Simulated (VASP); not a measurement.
Input of a VASP 6.6.1 run:

The input INCAR:

```
SYSTEM = HW2CS4
PREC = Accurate
ENCUT = 520
EDIFF = 1E-7
ISMEAR = 0
SIGMA = 0.05
LREAL = Auto
LASPH = .True.
NELM = 100
ALGO = Fast
ISIF = 2
LWAVE = .False.
LCHARG = .True.
GGA = PE
LELF = .True.
LVHAR = .True.
NBANDS = 71
```

File KPOINTS:

```
regular mesh
0
Gamma
  2 2 1
  0 0 0
```

Contents of POSCAR:

```
HW2CS4
1.0
    6.3600000000      0.0000000000      0.0000000000
   -3.1800000000      5.5079220000      0.0000000000
    0.0000000000      0.0000000000     14.1500000000
W S C H
4 8 2 2
Direct
   -0.0281645564     -0.0094171631      0.1306185866
   -0.0281020689      0.4906307678      0.1305942049
    0.4718487066     -0.0094632785      0.1305267138
    0.4718635550      0.4906727074      0.1305440989
    0.3053078407      0.1573244864      0.2415649470
    0.3051276680      0.1572531347      0.0195816254
    0.3052323051      0.6572988869      0.2415941343
    0.3051381356      0.6572357052      0.0195297527
    0.8051109717      0.1572386101      0.2415707420
    0.8052632925      0.1572838177      0.0195746290
    0.8051307114      0.6572246303      0.2415948410
    0.8052519145      0.6573252127      0.0195784452
    1.0583552154      0.5040610597      0.5645093993
    0.8694289518      0.4101270860      0.5213248763
    1.2259279521      0.5873165960      0.6028804947
    0.7018990242      0.3269191176      0.4829283392
```

Potentials or basis: VASP PAW PBE potentials, release 64 (W_sv, S, C, H).

Launch:

```console
$ cat potpaw_PBE.64/W_sv/POTCAR potpaw_PBE.64/S/POTCAR potpaw_PBE.64/C/POTCAR potpaw_PBE.64/H/POTCAR > POTCAR
$ mpirun -np 1 vasp_std > vasp.out
```

(1) What does it give for the band gap on the k mesh?

(2) Predict the largest force.

Results:

(1) 2.36 eV, indirect (least direct gap 2.89 eV).

(2) 0.111 eV/Å.

Caveat: the k mesh is coarse (spacing up to 0.57 Å⁻¹), so the values aren't converged; the standard files for N, O and F lose accuracy on very short bonds; spin-orbit coupling is left out, which moves the levels of the heavy elements.

Time and hardware: the PBE single point behind this (16 atoms in its input) took 7.3 min (wall time) on one MPI rank of AMD EPYC 7R13 (Zen 3). The host was shared with other jobs, which can slow a run.
